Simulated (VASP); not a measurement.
Level of theory: modified Becke-Johnson potential (mBJ), VASP's PBE PAW potentials (set 64) (plane waves; VASP).

The input files of a VASP run:

File KPOINTS:
```
Automatic
0
gamma
  4 4 6
```

### POSCAR
```
MnO2
1
    4.4311292579     0.0000000000     0.0000000000
    0.0000000000     4.4311292579     0.0000000000
    0.0000000000     0.0000000000     2.8749590050
Mn O
2 4
Direct
  1.0000000000   0.0000000000   1.0000000000
  0.5000000000   0.5000000000   0.5000000000
  0.3042553646   0.3042553646   0.0000000000
  0.8042553646   0.1957446354   0.5000000000
  0.1957446354   0.8042553646   0.5000000000
  0.6957446354   0.6957446354   0.0000000000
```

INCAR:
```
SYSTEM = MnO2
PREC = Accurate
ENCUT = 520
EDIFF = 1E-6
NELM = 200
ALGO = Normal
LREAL = .FALSE.
LASPH = .TRUE.
ISMEAR = 0
SIGMA = 0.05
METAGGA = MBJ
LMIXTAU = .TRUE.
LMAXMIX = 4
ISPIN = 2
MAGMOM = 2.5 -2.5 -0.0 0.0 0.0 -0.0
LORBIT = 10
LWAVE = .FALSE.
LCHARG = .FALSE.
ISIF = 0
```

**KPOINTS_OPT**
```
k-points along high-symmetry lines
6
Line-mode
Reciprocal
  0.000000   0.000000   0.000000 ! GAMMA
  0.500000   0.500000   0.000000 ! Y

  0.500000   0.500000   0.000000 ! Y
  0.500000   0.500000   0.000000 ! C_0

  0.500000  -0.500000   0.000000 ! SIGMA_0
  0.000000   0.000000   0.000000 ! GAMMA

  0.000000   0.000000   0.000000 ! GAMMA
  0.000000   0.000000   0.500000 ! Z

  0.000000   0.000000   0.500000 ! Z
  0.500000  -0.500000   0.500000 ! A_0

  0.500000   0.500000   0.500000 ! E_0
  0.500000   0.500000   0.500000 ! T

  0.500000   0.500000   0.500000 ! T
  0.500000   0.500000   0.000000 ! Y

  0.000000   0.000000   0.000000 ! GAMMA
  0.500000   0.000000   0.000000 ! S

  0.500000   0.000000   0.000000 ! S
  0.500000   0.000000   0.500000 ! R

  0.500000   0.000000   0.500000 ! R
  0.000000   0.000000   0.500000 ! Z

  0.000000   0.000000   0.500000 ! Z
  0.500000   0.500000   0.500000 ! T
```

POTCAR, in this order: Mn_pv O (PBE.64 set). Program: vasp_std. Read from the step before: WAVECAR.

Output of the run:

OSZICAR:
```
       N       E                     dE             d eps       ncg     rms          rms(c)
DAV:   1     0.154532442115E+03    0.15453E+03   -0.43251E+00  3156   0.207E+01    0.384E+00
DAV:   2     0.151558409579E+03   -0.29740E+01   -0.19181E+01  3300   0.365E+01    0.120E+01
DAV:   3     0.152395719491E+03    0.83731E+00   -0.11825E+00  3468   0.111E+01    0.116E+01
DAV:   4     0.152051844346E+03   -0.34388E+00   -0.10947E-01  4620   0.190E+00    0.132E+01
DAV:   5     0.152151247451E+03    0.99403E-01   -0.31917E-03  3668   0.443E-01    0.132E+01
DAV:   6     0.153232373327E+03    0.10811E+01   -0.55670E-02  3406   0.217E+00    0.113E+01
DAV:   7     0.157291018581E+03    0.40586E+01   -0.17409E+00  3302   0.107E+01    0.538E+00
DAV:   8     0.164483007039E+03    0.71920E+01   -0.19933E+00  3824   0.148E+01    0.796E+00
DAV:   9     0.165936386564E+03    0.14534E+01   -0.48979E-01  3218   0.595E+00    0.769E+00
DAV:  10     0.164860009051E+03   -0.10764E+01   -0.55834E-01  3242   0.482E+00    0.401E+00
DAV:  11     0.162307636020E+03   -0.25524E+01   -0.17048E-01  3664   0.396E+00    0.104E+00
DAV:  12     0.163415114679E+03    0.11075E+01   -0.59973E-02  3388   0.237E+00    0.193E+00
DAV:  13     0.162569855786E+03   -0.84526E+00   -0.26470E-02  3502   0.164E+00    0.744E-01
DAV:  14     0.162560482018E+03   -0.93738E-02   -0.14209E-02  3252   0.943E-01    0.447E-01
DAV:  15     0.162312874784E+03   -0.24761E+00   -0.86566E-03  3268   0.654E-01    0.254E-01
DAV:  16     0.162341665049E+03    0.28790E-01   -0.13626E-03  2976   0.260E-01    0.149E-01
DAV:  17     0.162413164854E+03    0.71500E-01   -0.12411E-04  3626   0.123E-01    0.530E-02
DAV:  18     0.162358301334E+03   -0.54864E-01   -0.12021E-04  3998   0.109E-01    0.117E-01
DAV:  19     0.162397764774E+03    0.39463E-01   -0.49760E-05  3372   0.703E-02    0.435E-02
DAV:  20     0.162420304465E+03    0.22540E-01   -0.26727E-05  3702   0.553E-02    0.199E-02
DAV:  21     0.162428042753E+03    0.77383E-02   -0.58935E-06  3200   0.239E-02    0.163E-02
DAV:  22     0.162427115796E+03   -0.92696E-03   -0.13142E-06  1690   0.107E-02    0.155E-02
DAV:  23     0.162430227979E+03    0.31122E-02   -0.69048E-07  1554   0.887E-03    0.625E-03
DAV:  24     0.162429425221E+03   -0.80276E-03   -0.31695E-07  1512   0.445E-03    0.408E-03
DAV:  25     0.162428653697E+03   -0.77152E-03   -0.19038E-07  1512   0.307E-03    0.352E-03
DAV:  26     0.162429458939E+03    0.80524E-03   -0.55646E-08  1512   0.188E-03    0.192E-03
DAV:  27     0.162429613682E+03    0.15474E-03   -0.17984E-08  1512   0.112E-03    0.171E-03
DAV:  28     0.162429696399E+03    0.82717E-04   -0.14234E-08  1488   0.828E-04    0.130E-03
DAV:  29     0.162429682791E+03   -0.13609E-04   -0.47263E-09  1512   0.482E-04    0.877E-04
DAV:  30     0.162429791691E+03    0.10890E-03   -0.19514E-09  1488   0.405E-04    0.493E-04
DAV:  31     0.162429837005E+03    0.45314E-04   -0.93679E-10  1512   0.223E-04    0.400E-04
DAV:  32     0.162429884727E+03    0.47722E-04   -0.60681E-10  1512   0.216E-04    0.270E-04
DAV:  33     0.162429910951E+03    0.26224E-04   -0.58133E-10  1512   0.157E-04    0.154E-04
DAV:  34     0.162429939874E+03    0.28923E-04   -0.18869E-10  1512   0.105E-04    0.935E-05
DAV:  35     0.162429943966E+03    0.40923E-05   -0.99653E-11  1512   0.684E-05    0.566E-05
DAV:  36     0.162429956937E+03    0.12971E-04   -0.42992E-11  1476   0.504E-05    0.256E-05
DAV:  37     0.162429959609E+03    0.26716E-05   -0.20325E-11  1476   0.303E-05    0.122E-05
DAV:  38     0.162429961091E+03    0.14823E-05   -0.47234E-12  1476   0.227E-05    0.535E-06
DAV:  39     0.162429961267E+03    0.17566E-06   -0.30019E-12  1476   0.142E-05
   1 F= 0.16242996E+03 E0= 0.16242996E+03  d E =-.223846E-11  mag=     0.0000
       N       E                     dE             ncg
       N       E                     dE             ncg
       N       E                     dE             ncg
```

### OUTCAR
```
------------------------ aborting loop because EDIFF is reached ----------------------------------------
  volume of cell :       56.45
      direct lattice vectors                 reciprocal lattice vectors
     4.431129258  0.000000000  0.000000000     0.225676107  0.000000000  0.000000000
     0.000000000  4.431129258  0.000000000     0.000000000  0.225676107  0.000000000
     0.000000000  0.000000000  2.874959005     0.000000000  0.000000000  0.347831047
 POSITION                                       TOTAL-FORCE (eV/Angst)
 -----------------------------------------------------------------------------------
      0.00000      0.00000      0.00000         0.000000      0.000000      0.000000
      2.21556      2.21556      1.43748         0.000000      0.000000      0.000000
      1.34819      1.34819      0.00000        -0.137879     -0.137879      0.000000
      3.56376      0.86737      1.43748        -0.137879      0.137879      0.000000
      0.86737      3.56376      1.43748         0.137879     -0.137879      0.000000
      3.08293      3.08293      0.00000         0.137879      0.137879      0.000000
 -----------------------------------------------------------------------------------
    total drift:                               -0.000000      0.000000     -0.000000
  FREE ENERGIE OF THE ION-ELECTRON SYSTEM (eV)
  ---------------------------------------------------
  free  energy   TOTEN  =       162.4299612667 eV

  energy  without entropy=      162.4299612667  energy(sigma->0) =      162.42996127

     CMBJ =    1.0000

     CMBJA=   -0.0120

     CMBJB=    1.0230

     CMBJE=    0.5000

    CMBJ =    1.4491

 total charge

# of ion       s       p       d       tot
------------------------------------------
    1        0.448   6.396   4.679  11.523
    2        0.448   6.396   4.679  11.523
    3        1.642   3.645   0.000   5.287
    4        1.642   3.645   0.000   5.287
    5        1.642   3.645   0.000   5.287
    6        1.642   3.645   0.000   5.287
--------------------------------------------------
tot          7.465  27.371   9.358  44.195

 magnetization (x)

# of ion       s       p       d       tot
------------------------------------------
    1        0.076   0.004   2.539   2.619
    2       -0.076  -0.004  -2.539  -2.619
    3       -0.001  -0.074   0.000  -0.076
    4        0.001   0.074   0.000   0.076
    5        0.001   0.074   0.000   0.076
    6       -0.001  -0.074   0.000  -0.076
--------------------------------------------------
tot         -0.000   0.000   0.000  -0.000
```
(Selected blocks of OUTCAR.)

File OUTCAR:
```
 val. band max:        5.4839947827   @ k =   0.5000   0.5000   0.0000

 cond. band min:       6.8595476258   @ k =   0.5000   0.5000   0.0000


 Fermi energy:         5.7002658309

 spin component 1

 k-point     1 :       0.0000    0.0000    0.0000
  band No.  band energies     occupation
      1     -46.0405      1.00000
      2     -46.0203      1.00000
      3     -45.9801      1.00000
      4     -42.3265      1.00000
      5     -42.2644      1.00000
      6     -42.2163      1.00000
      7     -14.7749      1.00000
      8     -13.3024      1.00000
      9     -13.1099      1.00000
     10     -12.8845      1.00000
     11      -1.2907      1.00000
     12      -0.3692      1.00000
     13       0.1519      1.00000
     14       0.6687      1.00000
     15       1.0807      1.00000
     16       2.3989      1.00000
     17       2.4527      1.00000
     18       2.6431      1.00000
     19       2.9163      1.00000
     20       2.9518      1.00000
     21       3.7227      1.00000
     22       4.5316      1.00000
     23       4.8921      1.00000
     24       5.0310      1.00000
     25       5.4615      1.00000
     26       6.8614      0.00000
     27       7.0236      0.00000
     28       7.7565      0.00000
     29       7.8743      0.00000
     30       9.0350      0.00000

 k-point     2 :       0.2500    0.0000    0.0000
  band No.  band energies     occupation
      1     -46.0404      1.00000
      2     -46.0202      1.00000
      3     -45.9800      1.00000
      4     -42.3265      1.00000
      5     -42.2645      1.00000
      6     -42.2163      1.00000
      7     -14.5800      1.00000
      8     -13.5267      1.00000
      9     -13.1101      1.00000
     10     -12.9195      1.00000
     11      -0.9839      1.00000
     12      -0.1345      1.00000
     13       0.4557      1.00000
     14       0.7500      1.00000
     15       1.0865      1.00000
     16       1.9968      1.00000
...
```

mBJ is a potential without an energy functional, so only the levels count.

The compound is MnO2 in the rutile structure. It was relaxed first. The cell's shape comes from a PBE relaxation.
